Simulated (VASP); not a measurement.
Computed with exact exchange on PBE orbitals, VASP's PBE PAW potentials (set 64) (plane waves; VASP).

VASP ran on this input.

**POSCAR**
```
LiH
1
    0.0000000000     2.0668450000     2.0668450000
    2.0668450000     0.0000000000     2.0668450000
    2.0668450000     2.0668450000     0.0000000000
Li H
1 1
Direct
  0.0000000000   0.0000000000   0.0000000000
  0.5000000000   0.5000000000   0.5000000000
```

INCAR:
```
AEXX = 1.0
AGGAC = 0.0
ALDAC = 0.0
ALGO = Eigenval
EDIFF = 1E-8
ENCUT = 500
GGA = PE
ISMEAR = 0
ISYM = 3
LASPH = .TRUE.
LCHARG = .FALSE.
LHFCALC = .TRUE.
LREAL = .FALSE.
LWAVE = .FALSE.
NELM = 1
PREC = Normal
PRECFOCK = Normal
SIGMA = 0.01
SYSTEM = LiH
```

### KPOINTS
```
Automatic
0
gamma
  4 4 4
0 0 0
```

POTCAR, in this order: Li_sv_GW H_GW (PBE.64 set). Program: vasp_std. Read from the step before: WAVECAR.

What VASP printed:

**OSZICAR**
```
       N       E                     dE             d eps       ncg     rms          rms(c)
EIG:   1    -0.113039003600E+02   -0.11304E+02    0.00000E+00     0   0.000E+00
   1 F= -.11303900E+02 E0= -.11303900E+02  d E =-.471313E-51
```

### OUTCAR
```
------------------------ aborting loop because EDIFF is reached ----------------------------------------
  volume of cell :       17.66
      direct lattice vectors                 reciprocal lattice vectors
     0.000000000  2.066845000  2.066845000    -0.241914609  0.241914609  0.241914609
     2.066845000  0.000000000  2.066845000     0.241914609 -0.241914609  0.241914609
     2.066845000  2.066845000  0.000000000     0.241914609  0.241914609 -0.241914609
  FREE ENERGIE OF THE ION-ELECTRON SYSTEM (eV)
  ---------------------------------------------------
  free  energy   TOTEN  =       -11.3039003600 eV

  energy  without entropy=      -11.3039003600  energy(sigma->0) =      -11.30390036

  exchange ACFDT corr.  =         0.00000000  see jH, gK, PRB 81, 115126
```
(Selected blocks of OUTCAR.)

File OUTCAR:
```
 val. band max:       -4.3559528687   @ k =   0.5000   0.5000   0.0000

 cond. band min:       6.3254053168   @ k =   0.5000   0.5000   0.0000


 Fermi energy:        -0.7085807781

 k-point     1 :       0.0000    0.0000    0.0000
  band No.  band energies     occupation
      1     -60.9520      2.00000
      2     -11.6212      2.00000
      3      21.0462      0.00000
      4      22.5369      0.00000
      5      22.5369      0.00000
      6      22.5369      0.00000

 k-point     2 :       0.2500    0.0000    0.0000
  band No.  band energies     occupation
      1     -60.9293      2.00000
      2     -10.0000      2.00000
      3      13.6571      0.00000
      4      19.7905      0.00000
      5      21.1801      0.00000
      6      21.1801      0.00000

 k-point     3 :       0.5000    0.0000    0.0000
  band No.  band energies     occupation
      1     -60.9059      2.00000
      2      -7.4973      2.00000
      3       8.1591      0.00000
      4      18.2921      0.00000
      5      21.0836      0.00000
      6      21.0836      0.00000

 k-point     4 :       0.2500    0.2500    0.0000
  band No.  band energies     occupation
      1     -60.9237      2.00000
      2      -9.2931      2.00000
      3      14.5508      0.00000
      4      17.4000      0.00000
      5      17.4000      0.00000
      6      20.3778      0.00000

 k-point     5 :       0.5000    0.2500    0.0000
  band No.  band energies     occupation
      1     -60.9013      2.00000
      2      -6.2325      2.00000
      3       8.9009      0.00000
      4      12.8567      0.00000
      5      16.8431      0.00000
      6      20.6347      0.00000

 k-point     6 :      -0.2500    0.2500    0.0000
  band No.  band energies     occupation
      1     -60.9065      2.00000
      2      -7.5098      2.00000
      3      11.4839      0.00000
      4      11.9262      0.00000
      5      19.7374      0.00000
      6      20.3991      0.00000
...
```

The total energy here is the exact-exchange (Hartree–Fock) energy of the PBE orbitals, and contains no correlation energy.

The compound is LiH in the rock salt structure. This cell is one point of a volume scan, at 1.04 of the reference volume. The k-mesh is coarse (spacing up to 0.66 per Å, 2π included), so the numbers may not be converged in it.
